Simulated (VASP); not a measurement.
Method: modified Becke-Johnson potential (mBJ) with spin-orbit coupling, VASP's PBE PAW potentials (set 64) (plane waves; VASP 6.6.1).

VASP ran on this input.

KPOINTS:
```
Automatic
0
G
  4 6 6
```

INCAR:
```
ALGO = Normal
EDIFF = 1E-6
ENCUT = 400
GGA_COMPAT = F
ISIF = 0
ISMEAR = 0
LASPH = T
LCHARG = F
LMAXMIX = 4
LMIXTAU = T
LORBIT = 11
LREAL = F
LSORBIT = T
LWAVE = F
MAGMOM = 12*0
METAGGA = MBJ
NELM = 200
PREC = Accurate
SIGMA = 0.05
SYSTEM = ZnSe
```

**KPOINTS_OPT**
```
k-points along high-symmetry lines
15
Line-mode
Reciprocal
  0.000000   0.000000   0.000000 ! GAMMA
  0.500000   0.500000   0.000000 ! S

  0.000000   0.000000   0.000000 ! GAMMA
  0.000000   0.000000   0.500000 ! Z

  0.000000   0.000000   0.000000 ! GAMMA
  0.500000   0.000000   0.000000 ! X

  0.000000   0.000000   0.000000 ! GAMMA
  0.000000   0.500000   0.000000 ! Y

  0.000000   0.000000   0.000000 ! GAMMA
  0.500000   0.000000   0.500000 ! U

  0.000000   0.000000   0.000000 ! GAMMA
  0.000000   0.500000   0.500000 ! T

  0.500000   0.500000   0.000000 ! S
  0.500000   0.500000   0.500000 ! R

  0.000000   0.000000   0.500000 ! Z
  0.500000   0.500000   0.500000 ! R
```

POSCAR:
```
ZnSe
1
    5.5661113438     0.0000000000     0.0000000000
    0.0000000000     3.9469519185     0.0000000000
    0.0000000000     0.0000000000     4.0265306196
Zn Se
2 2
Direct
  0.0017774633   0.0000000000   0.0000000000
  0.5017774633   0.5000000000   0.5000000000
  0.2482225367   0.0000000000   0.5000000000
  0.7482225367   0.5000000000   1.0000000000
```

POTCAR, in this order: Zn Se (PBE.64 set). Program: vasp_ncl.

The resulting files:

OSZICAR:
```
       N       E                     dE             d eps       ncg     rms          rms(c)
DAV:   1     0.703430793940E+03    0.70343E+03   -0.13947E+04  5632   0.156E+03
DAV:   2     0.472467297192E+03   -0.23096E+03   -0.22415E+03  5688   0.364E+02
DAV:   3     0.443684588384E+03   -0.28783E+02   -0.28467E+02  6264   0.135E+02
DAV:   4     0.442621269019E+03   -0.10633E+01   -0.10600E+01  6624   0.250E+01
DAV:   5     0.442610916232E+03   -0.10353E-01   -0.10346E-01  6380   0.257E+00    0.141E+01
DAV:   6     0.442958436361E+03    0.34752E+00   -0.46554E+01  6900   0.137E+02    0.170E+01
DAV:   7     0.444388424193E+03    0.14300E+01   -0.76570E+00  5956   0.269E+01    0.129E+01
DAV:   8     0.445162685810E+03    0.77426E+00   -0.19214E+01  5644   0.357E+01    0.406E+00
DAV:   9     0.441293002417E+03   -0.38697E+01   -0.66305E+01  5808   0.708E+01    0.102E+01
DAV:  10     0.442742418796E+03    0.14494E+01   -0.49204E+00  5828   0.280E+01    0.911E+00
DAV:  11     0.442740555280E+03   -0.18635E-02   -0.35447E-02  6476   0.130E+00    0.917E+00
DAV:  12     0.443028938767E+03    0.28838E+00   -0.15137E-01  5736   0.557E+00    0.785E+00
DAV:  13     0.443476086816E+03    0.44715E+00   -0.23794E+00  5636   0.197E+01    0.153E+01
DAV:  14     0.443616783948E+03    0.14070E+00   -0.35025E-01  6048   0.600E+00    0.155E+01
DAV:  15     0.445796065597E+03    0.21793E+01   -0.39449E+00  7056   0.187E+01    0.578E+00
DAV:  16     0.446056064898E+03    0.26000E+00   -0.73407E-01  5784   0.873E+00    0.534E+00
DAV:  17     0.446385628443E+03    0.32956E+00   -0.75850E-02  5744   0.263E+00    0.556E+00
DAV:  18     0.446695126445E+03    0.30950E+00   -0.76941E-02  5736   0.179E+00    0.490E+00
DAV:  19     0.446885297877E+03    0.19017E+00   -0.78904E-02  6452   0.279E+00    0.384E+00
DAV:  20     0.447069904555E+03    0.18461E+00   -0.64538E-02  5928   0.130E+00    0.399E+00
DAV:  21     0.447335952783E+03    0.26605E+00   -0.30729E-02  5920   0.118E+00    0.391E+00
DAV:  22     0.447445883308E+03    0.10993E+00   -0.10582E-02  5720   0.890E-01    0.384E+00
DAV:  23     0.447574641108E+03    0.12876E+00   -0.25773E-03  6520   0.655E-01    0.363E+00
DAV:  24     0.447638194679E+03    0.63554E-01   -0.10035E-02  5728   0.599E-01    0.358E+00
DAV:  25     0.447713632643E+03    0.75438E-01   -0.16919E-03  6248   0.597E-01    0.342E+00
DAV:  26     0.447797841204E+03    0.84209E-01   -0.14655E-03  5860   0.566E-01    0.319E+00
DAV:  27     0.447808127315E+03    0.10286E-01   -0.11242E-03  5684   0.275E-01    0.317E+00
DAV:  28     0.447980502397E+03    0.17238E+00   -0.35865E-03  6772   0.948E-01    0.277E+00
DAV:  29     0.448123586120E+03    0.14308E+00   -0.34423E-03  6024   0.843E-01    0.246E+00
DAV:  30     0.448111790519E+03   -0.11796E-01   -0.15064E-03  6156   0.467E-01    0.260E+00
DAV:  31     0.448144980165E+03    0.33190E-01   -0.30769E-04  5832   0.286E-01    0.254E+00
DAV:  32     0.448170551733E+03    0.25572E-01   -0.12829E-04  6320   0.216E-01    0.246E+00
DAV:  33     0.448212127685E+03    0.41576E-01   -0.39124E-04  6296   0.241E-01    0.236E+00
DAV:  34     0.448196801464E+03   -0.15326E-01   -0.50514E-04  5884   0.201E-01    0.247E+00
DAV:  35     0.448199075806E+03    0.22743E-02   -0.23200E-05  6252   0.771E-02    0.247E+00
DAV:  36     0.448199959742E+03    0.88394E-03   -0.50184E-06  6096   0.213E-02    0.247E+00
DAV:  37     0.448204306462E+03    0.43467E-02   -0.42621E-06  5776   0.208E-02    0.245E+00
DAV:  38     0.448239958574E+03    0.35652E-01   -0.28615E-04  5776   0.988E-02    0.217E+00
DAV:  39     0.448234879405E+03   -0.50792E-02   -0.26083E-04  6700   0.342E-01    0.203E+00
DAV:  40     0.448245635106E+03    0.10756E-01   -0.47128E-03  5660   0.840E-01    0.130E+00
DAV:  41     0.448216636683E+03   -0.28998E-01   -0.70023E-03  6332   0.131E+00    0.645E-01
DAV:  42     0.448179525672E+03   -0.37111E-01   -0.64558E-03  5664   0.624E-01    0.317E-01
DAV:  43     0.448166383090E+03   -0.13143E-01   -0.82541E-04  6444   0.213E-01    0.297E-01
DAV:  44     0.448144447953E+03   -0.21935E-01   -0.21933E-04  6576   0.229E-01    0.223E-01
DAV:  45     0.448129363977E+03   -0.15084E-01   -0.33564E-04  5724   0.248E-01    0.117E-01
DAV:  46     0.448121014746E+03   -0.83492E-02   -0.24178E-04  5736   0.982E-02    0.966E-02
DAV:  47     0.448119362310E+03   -0.16524E-02   -0.54403E-05  5724   0.586E-02    0.572E-02
DAV:  48     0.448125446414E+03    0.60841E-02   -0.41201E-05  5680   0.571E-02    0.219E-02
DAV:  49     0.448123317887E+03   -0.21285E-02   -0.31332E-06  4964   0.132E-02    0.155E-02
DAV:  50     0.448128029904E+03    0.47120E-02   -0.80133E-06  6872   0.336E-02    0.391E-03
DAV:  51     0.448129238965E+03    0.12091E-02   -0.35058E-06  4692   0.164E-02    0.793E-03
DAV:  52     0.448130430992E+03    0.11920E-02   -0.12198E-07  2900   0.450E-03    0.135E-03
DAV:  53     0.448130559719E+03    0.12873E-03   -0.10587E-07  2872   0.415E-03    0.101E-03
DAV:  54     0.448130496292E+03   -0.63427E-04   -0.46274E-08  2864   0.184E-03    0.715E-04
DAV:  55     0.448130223558E+03   -0.27273E-03   -0.10896E-08  2860   0.148E-03    0.870E-04
DAV:  56     0.448130245749E+03    0.22192E-04   -0.39880E-09  2864   0.587E-04    0.521E-04
DAV:  57     0.448130205306E+03   -0.40443E-04   -0.85789E-10  2856   0.295E-04    0.729E-04
DAV:  58     0.448130263201E+03    0.57895E-04   -0.68693E-10  2852   0.351E-04    0.262E-04
DAV:  59     0.448130275066E+03    0.11865E-04   -0.87970E-11  2852   0.708E-05    0.196E-04
DAV:  60     0.448130290998E+03    0.15932E-04   -0.30231E-11  2852   0.897E-05    0.687E-05
DAV:  61     0.448130293057E+03    0.20594E-05   -0.14476E-11  2852   0.364E-05    0.525E-05
DAV:  62     0.448130297347E+03    0.42897E-05   -0.56115E-12  2852   0.172E-05    0.228E-05
DAV:  63     0.448130297784E+03    0.43720E-06   -0.14928E-12  2852   0.789E-06
   1 F= 0.44813030E+03 E0= 0.44813030E+03  d E =-.428739E-12  mag=     0.0000     0.0000     0.0000
       N       E                     dE             ncg
       N       E                     dE             ncg
```

**OUTCAR**
```
------------------------ aborting loop because EDIFF is reached ----------------------------------------
  volume of cell :       88.46
      direct lattice vectors                 reciprocal lattice vectors
     5.566111344  0.000000000  0.000000000     0.179658641  0.000000000  0.000000000
     0.000000000  3.946951918  0.000000000     0.000000000  0.253360066  0.000000000
     0.000000000  0.000000000  4.026530620     0.000000000  0.000000000  0.248352762
  FREE ENERGIE OF THE ION-ELECTRON SYSTEM (eV)
  ---------------------------------------------------
  free  energy   TOTEN  =       448.1302977843 eV

  energy  without entropy=      448.1302977843  energy(sigma->0) =      448.13029778

     CMBJ =    1.0000

     CMBJA=   -0.0120

     CMBJB=    1.0230

     CMBJE=    0.5000

    CMBJ =    1.2788

 total charge

# of ion       s       p       d       tot
------------------------------------------
    1        0.439   0.413   9.808  10.661
    2        0.439   0.413   9.808  10.661
    3        1.559   2.723   0.032   4.314
    4        1.559   2.723   0.032   4.314
--------------------------------------------------
tot          3.995   6.272  19.681  29.949

 magnetization (x)

# of ion       s       p       d       tot
------------------------------------------
    1        0.000   0.000   0.000   0.000
    2        0.000   0.000   0.000   0.000
    3        0.000  -0.000   0.000  -0.000
    4        0.000  -0.000   0.000  -0.000
--------------------------------------------------
tot          0.000   0.000   0.000   0.000

 magnetization (y)

# of ion       s       p       d       tot
------------------------------------------
    1       -0.000   0.000   0.000  -0.000
    2       -0.000   0.000   0.000  -0.000
    3        0.000   0.000   0.000   0.000
    4        0.000   0.000   0.000   0.000
--------------------------------------------------
tot         -0.000   0.000   0.000  -0.000

 magnetization (z)

# of ion       s       p       d       tot
------------------------------------------
    1       -0.000   0.000   0.000  -0.000
    2       -0.000   0.000   0.000  -0.000
    3       -0.000   0.000   0.000   0.000
    4       -0.000   0.000   0.000   0.000
--------------------------------------------------
tot         -0.000   0.000   0.000  -0.000

 Ion:    1  E_soc:     -0.0076740

 Ion:    2  E_soc:     -0.0076740

 Ion:    3  E_soc:     -0.0322482

 Ion:    4  E_soc:     -0.0322482
```
(Selected blocks of OUTCAR.)

**OUTCAR**
```
 val. band max:        2.2633064572   @ k =   0.0000   0.0000   0.0000

 cond. band min:       4.9946857179   @ k =   0.0000   0.0000   0.0000


 Fermi energy:         2.4865777023

 k-point     1 :       0.0000    0.0000    0.0000
  band No.  band energies     occupation
      1     -11.0594      1.00000
      2     -11.0594      1.00000
      3     -10.0156      1.00000
      4     -10.0156      1.00000
      5      -4.3130      1.00000
      6      -4.3130      1.00000
      7      -4.3082      1.00000
      8      -4.3082      1.00000
      9      -4.2010      1.00000
     10      -4.2010      1.00000
     11      -4.1018      1.00000
     12      -4.1018      1.00000
     13      -3.9676      1.00000
     14      -3.9676      1.00000
     15      -3.9110      1.00000
     16      -3.9110      1.00000
     17      -3.6885      1.00000
     18      -3.6885      1.00000
     19      -3.6873      1.00000
     20      -3.6873      1.00000
     21      -3.6793      1.00000
     22      -3.6793      1.00000
     23      -3.4687      1.00000
     24      -3.4687      1.00000
     25      -2.1961      1.00000
     26      -2.1961      1.00000
     27      -0.1503      1.00000
     28      -0.1503      1.00000
     29       0.1166      1.00000
     30       0.1166      1.00000
     31       1.8709      1.00000
     32       1.8709      1.00000
     33       2.1955      1.00000
     34       2.1955      1.00000
     35       2.2633      1.00000
     36       2.2633      1.00000
     37       4.9947      0.00000
     38       4.9947      0.00000
     39       5.8973      0.00000
     40       5.8973      0.00000
     41       6.4698      0.00000
     42       6.4698      0.00000
     43       8.6050      0.00000
     44       8.6050      0.00000

 k-point     2 :       0.2500    0.0000    0.0000
  band No.  band energies     occupation
      1     -10.9259      1.00000
      2     -10.9259      1.00000
      3     -10.1910      1.00000
      4     -10.1910      1.00000
...
```

mBJ is a potential without an energy functional, so only the levels count.

The compound is ZnSe in the zinc blende structure. This is a bulk cell without vacuum, strained as a (110) film would be: by about -1 % along both in-plane axes (a and b), with c along the film's normal.
